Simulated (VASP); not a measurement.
# CaMg2H5 (P4/mmm) in VASP: notebook

CaMg2H5 is run at these levels: PBE; tasks: single point, relaxation of cell and atoms.

Everything below comes from runs of VASP 6.6.1. Logs are shortened: lines on timing, memory, paths and dates and some standing lists are left out, and cuts for length are marked.

### 1 The cell of the first run

It takes space group P4/mmm (No. 123, tetragonal). Conventional cell: a = 3.567 Å, b = 3.567 Å, c = 7.966 Å, α = 90.00°, β = 90.00°, γ = 90.00°. Within 3.2 Å of Ca (site symmetry 4/mmm) lie 12 H at 2.41 to 2.52 Å. Within 2.5 Å of Mg (site symmetry 4mm) lie 5 H at 1.89 to 2.26 Å. Within 2.5 Å of H (site symmetry 2mm) lie 2 Mg at 1.89 Å and 2 Ca at 2.41 Å and 2 H at 2.41 Å. Within 3.0 Å of H (site symmetry 4/mmm) lie 2 Mg at 2.26 Å and 8 H at 2.41 Å and 4 Ca at 2.52 Å.

### 2 Single point, PBE

File INCAR:

```
SYSTEM = CaMg2H5
PREC = Accurate ; ENCUT = 520
EDIFF = 1E-7 ; ISMEAR = -1
SIGMA = 0.05 ; LREAL = .False.
LASPH = .True. ; NELM = 80
ALGO = Normal ; ISIF = 2
LWAVE = .False. ; LCHARG = .False.
GGA = PE ; NBANDS = 20
```

File KPOINTS:

```
regular mesh
0
Gamma
  7 7 4
  0 0 0
```

File POSCAR:

```
CaMg2H5
1.0
    3.5672549580      0.0000000000      0.0000000000
    0.0000000000      3.5672549580      0.0000000000
    0.0000000000      0.0000000000      7.9660352104
Ca Mg H
1 2 5
Direct
    0.0000000000      0.0000000000      0.0000000000
    0.5000000000      0.5000000000      0.7162974265
    0.5000000000      0.5000000000      0.2837025735
    0.5000000000      0.0000000000      0.7965738369
    0.5000000000      0.0000000000      0.2034261631
    0.0000000000      0.5000000000      0.7965738369
    0.0000000000      0.5000000000      0.2034261631
    0.5000000000      0.5000000000      0.0000000000
```

Potentials or basis: VASP PAW PBE potentials, release 64 (Ca_sv, Mg, H).

Launch:

```bash
> cat potpaw_PBE.64/Ca_sv/POTCAR potpaw_PBE.64/Mg/POTCAR potpaw_PBE.64/H/POTCAR > POTCAR
> mpirun -np 1 vasp_std > vasp.out
```

OUTCAR:

```text
SYSTEM = CaMg2H5
   PREC = Accurate
   ENCUT = 520
   EDIFF = 1E-7
   ISMEAR = -1
   LREAL = .False.
   LASPH = .True.
   NELM = 80
   ISIF = 2
   GGA = PE

 ion  position               nearest neighbor table
   1  0.000  0.000  0.000-   2 3.39   3 3.39   2 3.39   3 3.39   2 3.39   3 3.39   2 3.39   3 3.39

   2  0.500  0.500  0.716-   4 1.89   6 1.89   4 1.89   6 1.89   8 2.26   1 3.39   1 3.39   1 3.39
                             1 3.39   3 3.45
   3  0.500  0.500  0.284-   5 1.89   7 1.89   5 1.89   7 1.89   8 2.26   1 3.39   1 3.39   1 3.39
                             1 3.39   2 3.45
   4  0.500  0.000  0.797-   2 1.89   2 1.89
   5  0.500  0.000  0.203-   3 1.89   3 1.89
   6  0.000  0.500  0.797-   2 1.89   2 1.89
   7  0.000  0.500  0.203-   3 1.89   3 1.89
   8  0.500  0.500  0.000-   2 2.26   3 2.26

  LATTYP: Found a simple tetragonal cell.
 ALAT       =     3.5672549580
 C/A-ratio  =     2.2330994852

  Lattice vectors:

 A1 = (   3.5672549580,   0.0000000000,   0.0000000000)
 A2 = (   0.0000000000,   3.5672549580,   0.0000000000)
 A3 = (   0.0000000000,   0.0000000000,   7.9660352104)

Analysis of symmetry for initial positions (statically):
=====================================================================
 Subroutine PRICEL returns:
 Original cell was already a primitive cell.

 Routine SETGRP: Setting up the symmetry group for a
 simple tetragonal supercell.

 Subroutine GETGRP returns: Found 16 space group operations
 (whereof 16 operations were pure point group operations)
 out of a pool of 16 trial point group operations.

The static configuration has the point symmetry D_4h.

Analysis of symmetry for dynamics (positions and initial velocities):
=====================================================================
 Subroutine PRICEL returns:
 Original cell was already a primitive cell.

 Routine SETGRP: Setting up the symmetry group for a
 simple tetragonal supercell.

 Subroutine GETGRP returns: Found 16 space group operations
 (whereof 16 operations were pure point group operations)
 out of a pool of 16 trial point group operations.

The dynamic configuration has the point symmetry D_4h.

 Subroutine INISYM returns: Found 16 space group operations
 (whereof 16 operations are pure point group operations),
 and found     1 'primitive' translations

----------------------------------------------------------------------------------------

                                     Primitive cell

  volume of cell :     101.3703

  direct lattice vectors                    reciprocal lattice vectors
     3.567254958  0.000000000  0.000000000     0.280327594  0.000000000  0.000000000
     0.000000000  3.567254958  0.000000000     0.000000000  0.280327594  0.000000000
     0.000000000  0.000000000  7.966035210     0.000000000  0.000000000  0.125532963

  length of vectors
     3.567254958  3.567254958  7.966035210     0.280327594  0.280327594  0.125532963

  position of ions in fractional coordinates (direct lattice)
     0.000000000  0.000000000  0.000000000
     0.500000000  0.500000000  0.716297426
     0.500000000  0.500000000  0.283702574
     0.500000000  0.000000000  0.796573837
     0.500000000  0.000000000  0.203426163
     0.000000000  0.500000000  0.796573837
     0.000000000  0.500000000  0.203426163
     0.500000000  0.500000000  0.000000000

  ion indices of the primitive-cell ions
   primitive index   ion index
                 1           1
                 2           2
                 3           3
                 4           4
                 5           5
                 6           6
                 7           7
                 8           8

----------------------------------------------------------------------------------------

 KPOINTS: regular mesh

Automatic generation of k-mesh.
 Grid dimensions read from file:
 generate k-points for:    7    7    4

 Generating k-lattice:

  Cartesian coordinates                     Fractional coordinates (reciprocal lattice)
     0.040046799  0.000000000  0.000000000     0.142857143  0.000000000  0.000000000
     0.000000000  0.040046799  0.000000000     0.000000000  0.142857143  0.000000000
     0.000000000  0.000000000  0.031383241     0.000000000  0.000000000  0.250000000

  Length of vectors
     0.040046799  0.040046799  0.031383241

  Shift w.r.t. Gamma in fractional coordinates (k-lattice)
     0.000000000  0.000000000  0.000000000

 Subroutine IBZKPT returns following result:
 ===========================================

 Found     30 irreducible k-points:

 Following reciprocal coordinates:
            Coordinates               Weight
  0.000000  0.000000  0.000000      1.000000
  0.142857  0.000000  0.000000      4.000000
  0.285714  0.000000  0.000000      4.000000
  0.428571  0.000000  0.000000      4.000000
  0.142857  0.142857  0.000000      4.000000
  0.285714  0.142857  0.000000      8.000000
[... 16 lines left out ...]
  0.285714  0.000000  0.500000      4.000000
  0.428571  0.000000  0.500000      4.000000
 [... further k-points ...]
   k-points           NKPTS =     30   k-points in BZ     NKDIM =     30   number of bands    NBANDS=     20
   number of dos      NEDOS =    301   number of ions     NIONS =      8
   total plane-waves  NPLWV =  47040
   dimension x,y,z NGX =    28 NGY =   28 NGZ =   60
   dimension x,y,z NGXF=    56 NGYF=   56 NGZF=  120
   ions per type =               1   2   5
   NGX,Y,Z   is equivalent  to a cutoff of  13.05, 13.05, 12.52 a.u.
   NGXF,Y,Z  is equivalent  to a cutoff of  26.10, 26.10, 25.04 a.u.
 SYSTEM =  CaMg2H5
   PREC   = accura    normal or accurate (medium, high low for compatibility)
   ISTART =      0    job   : 0-new  1-cont  2-samecut
   ICHARG =      2    charge: 1-file 2-atom 10-const
   ISPIN  =      1    spin polarized calculation?
   LNONCOLLINEAR =      F non collinear calculations
   LSORBIT =      F    spin-orbit coupling
   LASPH  =      T    aspherical Exc in radial PAW
   ENCUT  =  520.0 eV  38.22 Ry    6.18 a.u.   6.63  6.63 14.81*2*pi/ulx,y,z
   NELM   =     80;   NELMIN=  2; NELMDL= -5     # of ELM steps
   EDIFF  = 0.1E-06   stopping-criterion for ELM
   LREAL  =      F    real-space projection
   EDIFFG = 0.1E-05   stopping-criterion for IOM
   NSW    =      0    number of steps for IOM
   IBRION =     -1    ionic relax: 0-MD 1-quasi-New 2-CG
   NFREE  =      0    steps in history (QN), initial steepest desc. (CG)
   ISIF   =      2    stress and relaxation
   ISYM   =      2    0-nonsym 1-usesym 2-fastsym
   POTIM  = 0.5000    time-step for ionic-motion
   TEBEG  =    0.0;   TEEND  =   0.0 temperature during run
   PSTRESS=    0.0 pullay stress
   NELECT =      19.0000    total number of electrons
   NUPDOWN=      -1.0000    fix difference up-down
   EMIN   =  10.00;   EMAX   =-10.00  energy-range for DOS
   EFERMI =   0.00;   METHOD = LEGACY
   ISMEAR =    -1;   SIGMA  =   0.05  broadening in eV -4-tet -1-fermi 0-gaus
   EFERMI_NEDOS =   21; number of points for ismear=-14 and -15
   IALGO  =     38    algorithm
   IMIX   =      4    mixing-type and parameters
     AMIX     =   0.40;   BMIX     =  1.00
     AMIX_MAG =   1.60;   BMIX_MAG =  1.00
  volume/ion in A,a.u.               =      12.67        85.51
  Fermi-wavevector in a.u.,A,eV,Ry     =   0.936891  1.770468 11.942721  0.877765
  Thomas-Fermi vector in A             =   2.063947
   LORBIT       =      0    0 simple, 1 ext, 2 COOP (PROOUT), +10 PAW based schemes
   GGA     = PE    functional components
   LHFCALC =     F    Hartree Fock is set to
   AEXX    =    0.0000 exact exchange contribution
   IVDW    =     0    specifies the selected vdW correction
   LEPSILON=     F    determine dielectric tensor
   LRPA    =     F    only Hartree local field effects (RPA)
 non-spin polarized calculation
  energy-cutoff  :      520.00
  volume of cell :      101.37
 maximum number of plane-waves:      2754
 NGX is ok and might be reduce to    28
   NGX = 13   NGY = 13   NGZ = 29

 number of electron      19.0000003 magnetization

 Free energy of the ion-electron system (eV)
  ---------------------------------------------------
  ext. energy  EPLUGINS =         0.00000000
  ---------------------------------------------------
  free energy    TOTEN  =       -23.44890098 eV

  energy without entropy =      -23.44114600  energy(sigma->0) =      -23.44502349

 E-fermi :   1.8479     XC(G=0):  -8.2852

 val. band max:        1.8231663974   @ k =   0.4286   0.0000   0.5000
 cond. band min:       1.8884770031   @ k =   0.2857   0.0000   0.0000
 fundamental gap:      0.0653106057
 Fermi energy:         1.8479031916

 k-point     1 :       0.0000    0.0000    0.0000
  band No.  band energies     occupation
      1     -39.0352      2.00000
      2     -20.1147      2.00000
      3     -19.9697      2.00000
      4     -19.9697      2.00000
      5      -6.5045      2.00000
      6      -4.9753      2.00000
[... 12 lines left out ...]
     19      10.0372      0.00000
     20      10.2896      0.00000

 k-point     2 :       0.1429    0.0000    0.0000
  band No.  band energies     occupation
      1     -39.0320      2.00000
      2     -20.1081      2.00000
      3     -20.0130      2.00000
      4     -19.9661      2.00000
      5      -6.2679      2.00000
      6      -4.8106      2.00000
[... 12 lines left out ...]
     19       8.6100      0.00000
     20       9.2747      0.00000

 k-point     3 :       0.2857    0.0000    0.0000
  band No.  band energies     occupation
      1     -39.0248      2.00000
      2     -20.1088      2.00000
      3     -20.0932      2.00000
      4     -19.9579      2.00000
      5      -5.5910      2.00000
      6      -4.3318      2.00000
[... 12 lines left out ...]
     19       8.2710      0.00000
     20       8.7776      0.00000

 k-point     4 :       0.4286    0.0000    0.0000
  band No.  band energies     occupation
      1     -39.0190      2.00000
      2     -20.1840      2.00000
      3     -20.0813      2.00000
      4     -19.9514      2.00000
      5      -4.5937      2.00000
      6      -3.6281      2.00000
[... 12 lines left out ...]
     19       8.3817      0.00000
     20       9.8260      0.00000

 k-point     5 :       0.1429    0.1429    0.0000
  band No.  band energies     occupation
      1     -39.0288      2.00000
      2     -20.1016      2.00000
      3     -20.0122      2.00000
      4     -20.0050      2.00000
      5      -6.0380      2.00000
      6      -4.6481      2.00000
[... 12 lines left out ...]
     19       8.7025      0.00000
     20       8.7481      0.00000

 k-point     6 :       0.2857    0.1429    0.0000
  band No.  band energies     occupation
      1     -39.0217      2.00000
      2     -20.1030      2.00000
      3     -20.0870      2.00000
      4     -19.9986      2.00000
      5      -5.3807      2.00000
      6      -4.1776      2.00000
[... 12 lines left out ...]
     19       8.1252      0.00000
     20       9.0244      0.00000

 k-point     7 :       0.4286    0.1429    0.0000
  band No.  band energies     occupation
      1     -39.0160      2.00000
      2     -20.1769      2.00000
      3     -20.0753      2.00000
      4     -19.9909      2.00000
      5      -4.4184      2.00000
      6      -3.4854      2.00000
[... 12 lines left out ...]
     19       8.4550      0.00000
     20       8.9469      0.00000
[... 277 lines left out ...]
 k-point    20 :       0.4286    0.4286    0.2500
  band No.  band energies     occupation
      1     -39.0035      2.00000
      2     -20.1487      2.00000
      3     -20.1466      2.00000
      4     -20.0509      2.00000
      5      -3.1825      2.00000
      6      -2.7146      2.00000
[... 12 lines left out ...]
     19       7.7384      0.00000
     20       7.8634      0.00000

 k-point    21 :       0.0000    0.0000    0.5000
  band No.  band energies     occupation
      1     -39.0352      2.00000
      2     -20.1147      2.00000
      3     -19.9697      2.00000
      4     -19.9697      2.00000
      5      -6.4036      2.00000
      6      -5.2373      2.00000
[... 12 lines left out ...]
     19       8.9293      0.00000
     20       9.1579      0.00000

 k-point    22 :       0.1429    0.0000    0.5000
  band No.  band energies     occupation
      1     -39.0320      2.00000
      2     -20.1081      2.00000
      3     -20.0130      2.00000
      4     -19.9661      2.00000
      5      -6.1669      2.00000
      6      -5.0626      2.00000
[... 12 lines left out ...]
     19       8.2385      0.00000
     20       9.2624      0.00000

 k-point    23 :       0.2857    0.0000    0.5000
  band No.  band energies     occupation
      1     -39.0248      2.00000
      2     -20.1087      2.00000
      3     -20.0932      2.00000
      4     -19.9579      2.00000
      5      -5.4916      2.00000
      6      -4.5550      2.00000
[... 12 lines left out ...]
     19       9.2708      0.00000
     20       9.5823      0.00000

 k-point    24 :       0.4286    0.0000    0.5000
  band No.  band energies     occupation
      1     -39.0190      2.00000
      2     -20.1840      2.00000
      3     -20.0813      2.00000
      4     -19.9514      2.00000
      5      -4.5025      2.00000
      6      -3.8075      2.00000
[... 12 lines left out ...]
     19       9.0918      0.00000
     20       9.5474      0.00000

 [... further k-points ...]
[... 5 lines left out ...]
  --------------------------------------------------------------------------------------
  -------------------------------------------------------------------------------------
  Total       -0.0690763     -0.0690763     -0.0569641      0.0000000      0.0000000      0.0000000
  in kB       -1.0917657     -1.0917657     -0.9003290      0.0000000      0.0000000      0.0000000
  external PRESSURE =      -1.0279534 kB  Pullay stress =       0.0000000 kB

 VOLUME and BASIS-vectors are now :
 -----------------------------------------------------------------------------
  energy-cutoff  :      520.00
  volume of cell :      101.37
      direct lattice vectors                 reciprocal lattice vectors
     3.567254958  0.000000000  0.000000000     0.280327594  0.000000000  0.000000000
     0.000000000  3.567254958  0.000000000     0.000000000  0.280327594  0.000000000
     0.000000000  0.000000000  7.966035210     0.000000000  0.000000000  0.125532963

 POSITION                                       TOTAL-FORCE (eV/Angst)
 -----------------------------------------------------------------------------------
      0.00000      0.00000      0.00000         0.000000      0.000000      0.000000
      1.78363      1.78363      5.70605         0.000000     -0.000000      0.013656
      1.78363      1.78363      2.25998        -0.000000      0.000000     -0.013656
      1.78363      0.00000      6.34554         0.000000      0.000000     -0.018270
      1.78363      0.00000      1.62050        -0.000000      0.000000      0.018270
      0.00000      1.78363      6.34554         0.000000      0.000000     -0.018270
      0.00000      1.78363      1.62050         0.000000      0.000000      0.018270
      1.78363      1.78363      0.00000         0.000000      0.000000      0.000000
 -----------------------------------------------------------------------------------
    total drift:                               -0.000000     -0.000000     -0.000000

  FREE ENERGIE OF THE ION-ELECTRON SYSTEM (eV)
  ---------------------------------------------------
  free  energy   TOTEN  =       -23.4489009798 eV

  energy  without entropy=      -23.4411460016  energy(sigma->0) =      -23.44502349
```

It took 29 s on 1 thread of Intel Xeon 6975P-C (Granite Rapids), shared host; peak memory 0.23 GiB.

Results:

```
Free energy   : -23.4489 eV
Pressure      : -0.1 GPa
Largest force : 0.018 eV/Å
```

Forces on the atoms (eV/Å):
```
Ca   0.000  0.000  0.000
Mg   0.000  0.000  0.014
Mg   0.000  0.000 -0.014
H    0.000  0.000 -0.018
H    0.000  0.000  0.018
H    0.000  0.000 -0.018
H    0.000  0.000  0.018
H    0.000  0.000  0.000
```

[end of part 1 of 2]
